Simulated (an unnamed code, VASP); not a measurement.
**Cross-check of TiTe2 between VASP and the unnamed code**

One calculation is typed for both programs; each brings its own data sets. How far apart do they land? The cell is taken from a series of runs on this material, whose earlier steps may have relaxed, scaled, displaced or heated it; both programs get it as it stands.

Method: plane waves, with VASP 6.6.1 beside it; PBE, in the unnamed code.

**1. The starting structure**

The cell holds 3 atoms: 1 Ti and 2 Te. Cell: a = 3.748 Å, b = 3.748 Å, c = 31.000 Å, α = 90.0°, β = 90.0°, γ = 120.0°. Vacuum lies along c.

As a file:

```xyz
3
Lattice="3.7476 0.0000 0.0000 -1.8738 3.2456 0.0000 0.0000 0.0000 31.0000" Properties=species:S:1:pos:R:3
Ti    0.0000    2.1637   10.0000
Te    1.8738    1.0819   11.7862
Te    1.8738    1.0819    8.2138
```

**2. VASP: zone-centre phonons, PBE**

Second derivatives magnify differences that forces hide, and they need a tight electronic threshold.

Lines of VASP's logs that name or quote its potential files are left out.

Contents of INCAR:

```
SYSTEM = TiTe2
PREC = Accurate
ENCUT = 500
EDIFF = 1E-08
NELM = 120
ISMEAR = 0
SIGMA = 0.01
LREAL = .FALSE.
ALGO = Normal
GGA = PE
NBANDS = 18
LASPH = .TRUE.
LORBIT = 11
LWAVE = .FALSE.
LCHARG = .FALSE.
ISIF = 2
IBRION = 8
GGA_COMPAT = .FALSE.
EFERMI = MIDGAP
NELMDL = -8
```

Contents of POSCAR:

```
TiTe2
1.0
    3.7476444032      0.0000000000      0.0000000000
   -1.8738222016      3.2455552575      0.0000000000
    0.0000000000      0.0000000000     31.0000000000
Ti Te
1 2
Direct
    0.3333333333      0.6666666667      0.3225806452
    0.6666666667      0.3333333333      0.3801991612
    0.6666666667      0.3333333333      0.2649621291
```

Contents of KPOINTS:

```
Automatic mesh
0
Gamma
12 12 1
0 0 0
```

The projector-augmented-wave data sets are Ti_sv and Te (PBE family, release 64).

Started as:

```console
export OMP_NUM_THREADS=3
mpirun -np 1 vasp_std
```

Numbers of over 12 decimals in the logs are rounded to 6 here.

The program printed:

```text
[banner, memory and clock lines left out]
running    1 mpi-ranks, on    1 nodes
 distrk:  each k-point on    1 cores,    1 groups
 distr:  one band on    1 cores,    1 groups
 Offloading initialized ...    1 GPUs detected
 POSCAR found type information on POSCAR TiTe
 POSCAR found :  2 types and       3 ions
 LDA part: xc-table for (Slater+PW92), standard interpolation
 POSCAR, INCAR and KPOINTS ok, starting setup
 FFT: planning ... GRIDC
 FFT: planning ... GRID_SOFT
 FFT: planning ... GRID
 WAVECAR not read
 entering main loop
       N       E                     dE             d eps       ncg     rms          rms(c)
DAV:   1     0.147625008297E+03    0.14763E+03   -0.98776E+03   844   0.937E+02
DAV:   2     0.162421413965E+01   -0.14600E+03   -0.14327E+03   914   0.217E+02
DAV:   3    -0.170220816810E+02   -0.18646E+02   -0.18575E+02  1264   0.711E+01
DAV:   4    -0.181356279388E+02   -0.11135E+01   -0.11080E+01   932   0.168E+01
DAV:   5    -0.182461394230E+02   -0.11051E+00   -0.11042E+00  1066   0.431E+00
DAV:   6    -0.182476847454E+02   -0.15453E-02   -0.15452E-02   948   0.577E-01
DAV:   7    -0.182477256141E+02   -0.40869E-04   -0.40868E-04  1052   0.885E-02
DAV:   8    -0.182477259854E+02   -0.37130E-06   -0.37130E-06   982   0.912E-03    0.119E+01
DAV:   9    -0.188584228831E+02   -0.61070E+00   -0.43006E+01   818   0.399E+01    0.175E+01
DAV:  10    -0.164741547373E+02    0.23843E+01   -0.50929E+01   912   0.397E+01    0.672E+00
DAV:  11    -0.160055327188E+02    0.46862E+00   -0.14811E+00   776   0.835E+00    0.317E+00
DAV:  12    -0.158973427125E+02    0.10819E+00   -0.12520E+00   986   0.731E+00    0.172E+00
DAV:  13    -0.158935181901E+02    0.38245E-02   -0.34001E-01   766   0.458E+00    0.105E+00
DAV:  14    -0.158817011571E+02    0.11817E-01   -0.80399E-02   744   0.217E+00    0.261E-01
[...]
DAV:  26    -0.158816100190E+02   -0.73249E-06   -0.30645E-08   718   0.104E-03    0.106E-03
DAV:  27    -0.158816123731E+02   -0.23542E-05   -0.60391E-08   694   0.117E-03    0.265E-04
DAV:  28    -0.158816127777E+02   -0.40453E-06   -0.15570E-08   686   0.668E-04    0.727E-04
DAV:  29    -0.158816133338E+02   -0.55609E-06   -0.52733E-09   586   0.371E-04    0.217E-04
DAV:  30    -0.158816135235E+02   -0.18975E-06   -0.16188E-09   634   0.165E-04    0.126E-04
DAV:  31    -0.158816136116E+02   -0.88048E-07   -0.15278E-09   548   0.238E-04    0.290E-05
DAV:  32    -0.158816136414E+02   -0.29884E-07   -0.40567E-10   472   0.989E-05    0.317E-05
DAV:  33    -0.158816136455E+02   -0.40563E-08   -0.34975E-11   394   0.439E-05
   1 F= -.15881614E+02 E0= -.15881614E+02  d E =-.138861E-38
 Linear response reoptimize wavefunctions to high precision
DAV:   1    -0.158816136491E+02   -0.35616E-08   -0.25108E-11   458   0.275E-05
DAV:   2    -0.158816136491E+02    0.00000E+00   -0.23399E-12   400   0.112E-05
 Linear response DOF=            4
 Linear response progress:
  Degree of freedom:   1/  4
       N       E                     dE             d eps       ncg     rms          rms(c)
RMM:   1    -0.739143132802E+00   -0.73914E+00    0.92230E+00  2699   0.132E+02
RMM:   2    -0.702511864559E+00    0.36631E-01   -0.35997E-01  4399   0.467E+00    0.205E-01
RMM:   3    -0.699636810066E+00    0.28751E-02   -0.21882E-02  4996   0.974E-01    0.107E-01
RMM:   4    -0.700056616826E+00   -0.41981E-03   -0.16201E-02  5600   0.468E-01    0.400E-02
RMM:   5    -0.701581256597E+00   -0.15246E-02   -0.84482E-04  5752   0.150E-01    0.156E-02
RMM:   6    -0.702025451053E+00   -0.44419E-03   -0.26746E-04  5868   0.652E-02    0.385E-03
RMM:   7    -0.701990144083E+00    0.35307E-04   -0.49698E-05  5976   0.278E-02    0.380E-03
RMM:   8    -0.701977122751E+00    0.13021E-04   -0.27203E-05  5933   0.140E-02    0.162E-03
RMM:   9    -0.702028540204E+00   -0.51417E-04   -0.25945E-05  6373   0.669E-03    0.251E-04
RMM:  10    -0.702026317986E+00    0.22222E-05   -0.10973E-05  6514   0.314E-03    0.240E-04
RMM:  11    -0.702034512717E+00   -0.81947E-05   -0.68552E-06  6231   0.187E-03    0.579E-05
RMM:  12    -0.702036730800E+00   -0.22181E-05   -0.66790E-06  6562   0.109E-03    0.393E-05
RMM:  13    -0.702036200934E+00    0.52987E-06   -0.48244E-06  6475   0.727E-04    0.241E-05
RMM:  14    -0.702036783097E+00   -0.58216E-06   -0.45248E-06  6410   0.523E-04    0.146E-05
[...]
RMM:  20    -0.702037636619E+00    0.12303E-07   -0.19474E-06  6320   0.215E-04    0.636E-06
RMM:  21    -0.702037650273E+00   -0.13654E-07   -0.22051E-06  5238   0.192E-04    0.905E-06
RMM:  22    -0.702037656153E+00   -0.58804E-08   -0.15952E-06  4050   0.180E-04    0.986E-06
RMM:  23    -0.702037685821E+00   -0.29668E-07   -0.17076E-06  3706   0.168E-04    0.115E-05
RMM:  24    -0.702037690641E+00   -0.48195E-08   -0.13286E-06  4600   0.160E-04    0.145E-05
RMM:  25    -0.702037736842E+00   -0.46202E-07   -0.16051E-06  4477   0.148E-04    0.159E-05
RMM:  26    -0.702037737435E+00   -0.59268E-09   -0.11179E-06  3254   0.140E-04    0.159E-05
RMM:  27    -0.702037744159E+00   -0.67242E-08   -0.12496E-06  4649   0.133E-04    0.158E-05
 first order change of Fermi-energy   0.97086E+00
 force on displaced ion       1 direction 1 :  -5.222  -0.001   0.000
 Linear response progress:
  Degree of freedom:   2/  4
       N       E                     dE             d eps       ncg     rms          rms(c)
RMM:   1    -0.787802956295E+00   -0.78780E+00    0.18507E+01   720   0.141E+02
RMM:   2    -0.736674879240E+00    0.51128E-01   -0.38957E-01  1085   0.430E+00    0.253E-01
RMM:   3    -0.734367600367E+00    0.23073E-02   -0.24950E-02  1182   0.923E-01    0.143E-01
RMM:   4    -0.734515777306E+00   -0.14818E-03   -0.17303E-02  1240   0.414E-01    0.606E-02
RMM:   5    -0.735281763529E+00   -0.76599E-03   -0.82171E-04  1395   0.125E-01    0.396E-02
RMM:   6    -0.736334288617E+00   -0.10525E-02   -0.31351E-04  1233   0.786E-02    0.544E-03
RMM:   7    -0.736310812866E+00    0.23476E-04   -0.68773E-05  1456   0.267E-02    0.223E-03
RMM:   8    -0.736313411575E+00   -0.25987E-05   -0.36457E-05  1477   0.141E-02    0.163E-03
RMM:   9    -0.736336446425E+00   -0.23035E-04   -0.22710E-05  1525   0.777E-03    0.961E-04
RMM:  10    -0.736352394389E+00   -0.15948E-04   -0.15904E-05  1484   0.564E-03    0.771E-04
RMM:  11    -0.736370930979E+00   -0.18537E-04   -0.12352E-05  1387   0.447E-03    0.374E-04
RMM:  12    -0.736363927502E+00    0.70035E-05   -0.10527E-05  1426   0.344E-03    0.111E-04
RMM:  13    -0.736359160035E+00    0.47675E-05   -0.86804E-06  1402   0.282E-03    0.209E-04
RMM:  14    -0.736361847647E+00   -0.26876E-05   -0.71910E-06  1401   0.239E-03    0.823E-05
RMM:  15    -0.736363464309E+00   -0.16167E-05   -0.61355E-06  1491   0.200E-03    0.462E-05
RMM:  16    -0.736363662713E+00   -0.19840E-06   -0.47643E-06  1630   0.169E-03    0.104E-04
RMM:  17    -0.736364745126E+00   -0.10824E-05   -0.37750E-06  1420   0.154E-03    0.187E-04
RMM:  18    -0.736364116195E+00    0.62893E-06   -0.31554E-06  1438   0.130E-03    0.260E-04
RMM:  19    -0.736364188845E+00   -0.72650E-07   -0.25954E-06  1532   0.110E-03    0.327E-04
RMM:  20    -0.736363908555E+00    0.28029E-06   -0.21825E-06  1456   0.103E-03    0.303E-04
RMM:  21    -0.736363770870E+00    0.13768E-06   -0.18195E-06  1449   0.870E-04    0.320E-04
RMM:  22    -0.736363877481E+00   -0.10661E-06   -0.16302E-06  1377   0.779E-04    0.310E-04
 first order change of Fermi-energy  -0.18610E-04
 force on displaced ion       1 direction 3 :   0.000  -0.000  -9.687
 Linear response progress:
  Degree of freedom:   3/  4
       N       E                     dE             d eps       ncg     rms          rms(c)
RMM:   1    -0.420536774668E-01   -0.42054E-01    0.15902E-02  6424   0.103E+00
RMM:   2    -0.411131639745E-01    0.94051E-03   -0.35532E-03  5459   0.322E-01    0.782E-02
RMM:   3    -0.413485949563E-01   -0.23543E-03   -0.76361E-04  6259   0.122E-01    0.438E-02
RMM:   4    -0.414426044566E-01   -0.94010E-04   -0.16249E-04  6682   0.492E-02    0.330E-02
RMM:   5    -0.416235396398E-01   -0.18094E-03   -0.59896E-05  5743   0.362E-02    0.391E-03
RMM:   6    -0.416206309927E-01    0.29086E-05   -0.11771E-05  6862   0.148E-02    0.344E-03
RMM:   7    -0.416167338585E-01    0.38971E-05   -0.64032E-06  6661   0.697E-03    0.141E-03
RMM:   8    -0.416165462666E-01    0.18759E-06   -0.19211E-06  6597   0.384E-03    0.514E-04
RMM:   9    -0.416176109759E-01   -0.10647E-05   -0.17613E-06  7064   0.188E-03    0.273E-04
RMM:  10    -0.416177483510E-01   -0.13738E-06   -0.12421E-07  7188   0.945E-04    0.131E-04
RMM:  11    -0.416177836766E-01   -0.35326E-07   -0.44335E-07  7189   0.481E-04    0.499E-05
RMM:  12    -0.416177748198E-01    0.88568E-08   -0.48008E-08  7204   0.262E-04    0.194E-05
 first order change of Fermi-energy  -0.48546E+00
 force on displaced ion       2 direction 1 :  -2.062   0.001   0.001
 Linear response progress:
  Degree of freedom:   4/  4
       N       E                     dE             d eps       ncg     rms          rms(c)
RMM:   1    -0.818882850884E-01   -0.81888E-01    0.36937E-02  1576   0.119E+00
RMM:   2    -0.807123651346E-01    0.11759E-02   -0.46329E-03  1469   0.333E-01    0.113E-01
RMM:   3    -0.809093216216E-01   -0.19696E-03   -0.10106E-03  1309   0.229E-01    0.130E-01
RMM:   4    -0.807050502574E-01    0.20427E-03   -0.39107E-04  1306   0.165E-01    0.496E-02
RMM:   5    -0.807310323453E-01   -0.25982E-04   -0.12751E-04  1630   0.609E-02    0.328E-02
RMM:   6    -0.807672553697E-01   -0.36223E-04   -0.27579E-05  1537   0.358E-02    0.118E-02
RMM:   7    -0.807674927669E-01   -0.23740E-06   -0.99660E-06  1627   0.177E-02    0.553E-03
RMM:   8    -0.807674962410E-01   -0.34741E-08   -0.25092E-06  1672   0.927E-03    0.241E-03
RMM:   9    -0.807688860318E-01   -0.13898E-05   -0.20433E-06  1662   0.438E-03    0.623E-04
RMM:  10    -0.807697377272E-01   -0.85170E-06   -0.18610E-06  1710   0.193E-03    0.528E-04
RMM:  11    -0.807709877815E-01   -0.12501E-05    0.39250E-07  1645   0.108E-03    0.199E-04
RMM:  12    -0.807714157015E-01   -0.42792E-06   -0.22494E-07  1581   0.640E-04    0.771E-05
RMM:  13    -0.807722259680E-01   -0.81027E-06   -0.97894E-08  1552   0.459E-04    0.800E-05
RMM:  14    -0.807725439013E-01   -0.31793E-06   -0.21034E-07  1599   0.255E-04    0.457E-05
RMM:  15    -0.807727811581E-01   -0.23726E-06   -0.28492E-07  1625   0.160E-04    0.207E-05
RMM:  16    -0.807728192897E-01   -0.38132E-07    0.48980E-08  1606   0.117E-04    0.145E-05
RMM:  17    -0.807728221094E-01   -0.28197E-08    0.50533E-08  1713   0.530E-05    0.103E-05
 first order change of Fermi-energy   0.75999E+00
 force on displaced ion       2 direction 3 :  -0.000   0.000  -7.534
 Linear response finished
```

Parts of OUTCAR (step 2):

```text
ion  position               nearest neighbor table
   1  0.333  0.667  0.323-   2 2.81   2 2.81   2 2.81   3 2.81   3 2.81   3 2.81
   2  0.667  0.333  0.380-   1 2.81   1 2.81   1 2.81   3 3.57
   3  0.667  0.333  0.265-   1 2.81   1 2.81   1 2.81   2 3.57

  LATTYP: Found a hexagonal cell.
 ALAT       =     3.7476444032
 C/A-ratio  =     8.2718627129

 Subroutine GETGRP returns: Found 12 space group operations
 (whereof  6 operations were pure point group operations)

The static configuration has the point symmetry C_3v.
 The point group associated with its full space group is D_3h.

 Found     19 irreducible k-points:

   k-points           NKPTS =     19   k-points in BZ     NKDIM =     19   number of bands    NBANDS=     18

   dimension x,y,z NGX =    28 NGY =   28 NGZ =  240
   dimension x,y,z NGXF=    56 NGYF=   56 NGZF=  480

   ENCUT  =  500.0 eV  36.75 Ry    6.06 a.u.   6.83  6.83 56.52*2*pi/ulx,y,z

   NELECT =      24.0000    total number of electrons

 k-points in reciprocal lattice and weights: Automatic mesh
   0.00000000  0.00000000  0.00000000       0.007
   0.08333333  0.00000000  0.00000000       0.042
   0.16666667  0.00000000  0.00000000       0.042
   0.25000000  0.00000000  0.00000000       0.042
   0.33333333  0.00000000  0.00000000       0.042
   0.41666667  0.00000000  0.00000000       0.042
   0.50000000  0.00000000  0.00000000       0.021
   0.08333333  0.08333333  0.00000000       0.042
   0.16666667  0.08333333  0.00000000       0.083
[...]
0.33333333  0.25000000  0.00000000       0.083
   0.33333333  0.33333333  0.00000000       0.014

 average (electrostatic) potential at core
       1 -84.0025       2 -96.4332       3 -96.4332

  Total       -0.0025709     -0.0025709      0.0426644      0.0000000     -0.0000000     -0.0000000
  in kB       -0.0109240     -0.0109240      0.1812871      0.0000000     -0.0000000     -0.0000000
  external PRESSURE =       0.0531464 kB  Pullay stress =       0.0000000 kB

  energy-cutoff  :      500.00
  volume of cell :      377.06
      direct lattice vectors                 reciprocal lattice vectors
     3.747644403  0.000000000  0.000000000     0.266834281  0.154056844 -0.000000000
    -1.873822202  3.245555257  0.000000000     0.000000000  0.308113688  0.000000000
     0.000000000  0.000000000 31.000000000     0.000000000 -0.000000000  0.032258065

 POSITION                                       TOTAL-FORCE (eV/Angst)
 -----------------------------------------------------------------------------------
     -0.00000      2.16370     10.00000         0.000000     -0.000000      0.000000
      1.87382      1.08185     11.78617        -0.000000      0.000000      0.015595
      1.87382      1.08185      8.21383        -0.000000      0.000000     -0.015595
 -----------------------------------------------------------------------------------
    total drift:                                0.000000     -0.000000     -0.000014

 Eigenvectors and eigenvalues of the dynamical matrix
 ----------------------------------------------------

   1 f  =    7.665048 THz    48.160919 2PiTHz  255.678490 cm-1    31.700078 meV
             X         Y         Z           dx          dy          dz
     -0.000000  2.163704 10.000000     0.000000   -0.000000   -0.917391
      1.873822  1.081852 11.786174    -0.000000    0.000000    0.281419
      1.873822  1.081852  8.213826    -0.000000    0.000000    0.281419

   2 f  =    5.624988 THz    35.342841 2PiTHz  187.629398 cm-1    23.263070 meV
             X         Y         Z           dx          dy          dz
     -0.000000  2.163704 10.000000     0.917860    0.000021    0.000000
      1.873822  1.081852 11.786174    -0.280655   -0.000006   -0.000000
      1.873822  1.081852  8.213826    -0.280655   -0.000006    0.000000

   3 f  =    5.624988 THz    35.342841 2PiTHz  187.629398 cm-1    23.263070 meV
             X         Y         Z           dx          dy          dz
     -0.000000  2.163704 10.000000     0.000021   -0.917860    0.000000
      1.873822  1.081852 11.786174    -0.000006    0.280655   -0.000000
      1.873822  1.081852  8.213826    -0.000006    0.280655    0.000000

   4 f  =    4.421920 THz    27.783743 2PiTHz  147.499374 cm-1    18.287583 meV
             X         Y         Z           dx          dy          dz
     -0.000000  2.163704 10.000000     0.000000   -0.000000    0.000000
      1.873822  1.081852 11.786174    -0.000000    0.000000    0.707107
      1.873822  1.081852  8.213826    -0.000000    0.000000   -0.707107

   5 f  =    1.707125 THz    10.726186 2PiTHz   56.943577 cm-1     7.060101 meV
             X         Y         Z           dx          dy          dz
     -0.000000  2.163704 10.000000     0.000000    0.000000   -0.000000
      1.873822  1.081852 11.786174    -0.707107   -0.000037   -0.000000
      1.873822  1.081852  8.213826     0.707107    0.000037   -0.000000

   6 f  =    1.707125 THz    10.726186 2PiTHz   56.943577 cm-1     7.060101 meV
             X         Y         Z           dx          dy          dz
     -0.000000  2.163704 10.000000     0.000000   -0.000000   -0.000000
      1.873822  1.081852 11.786174     0.000037   -0.707107   -0.000000
      1.873822  1.081852  8.213826    -0.000037    0.707107   -0.000000

   7 f/i=    0.003427 THz     0.021533 2PiTHz    0.114317 cm-1     0.014173 meV
             X         Y         Z           dx          dy          dz
     -0.000000  2.163704 10.000000     0.392311    0.060216   -0.000000
      1.873822  1.081852 11.786174     0.641512    0.098466   -0.000000
      1.873822  1.081852  8.213826     0.641512    0.098466   -0.000000

   8 f/i=    0.003427 THz     0.021533 2PiTHz    0.114317 cm-1     0.014173 meV
             X         Y         Z           dx          dy          dz
     -0.000000  2.163704 10.000000    -0.060216    0.392311   -0.000000
      1.873822  1.081852 11.786174    -0.098466    0.641512   -0.000000
      1.873822  1.081852  8.213826    -0.098466    0.641512   -0.000000

   9 f/i=    0.004364 THz     0.027423 2PiTHz    0.145584 cm-1     0.018050 meV
             X         Y         Z           dx          dy          dz
     -0.000000  2.163704 10.000000     0.000000    0.000000    0.397987
      1.873822  1.081852 11.786174     0.000000    0.000000    0.648693
      1.873822  1.081852  8.213826     0.000000    0.000000    0.648693

 ELASTIC MODULI CONTR FROM IONIC RELAXATION (kBar)
 Direction    XX          YY          ZZ          XY          YZ          ZX
 --------------------------------------------------------------------------------
 XX         -34.8024    -14.4780    -82.4236      0.0000      0.0000      0.0000
 YY         -14.4780    -34.8024    -82.4236     -0.0000      0.0000     -0.0000
 ZZ         -82.4236    -82.4236   -275.7144     -0.0000      0.0000      0.0000
 XY           0.0000     -0.0000     -0.0000    -10.1622      0.0000     -0.0000
 YZ           0.0000      0.0000      0.0000      0.0000    -39.3431      0.0000
 ZX           0.0000     -0.0000      0.0000     -0.0000      0.0000    -23.8242
 --------------------------------------------------------------------------------
```

Energies printed during the response cycles are not total energies of the cell.

[end of part 1 of 2]

[Lines on the potential files, build, host, timing and source positions are cut from VASP's logs without a mark.]

[Logs are printed without paths, hosts, clocks, repeated set-up lines and the standing remarks that a program may print on its own settings, such as how far it seeks lower states.]

[Hosts, paths, dates, database ids (printed as entryN), source tags and the programs' standing remarks are cut or masked in the printed files.]

[VASP runs that did not converge can be left out without a line of their own.]
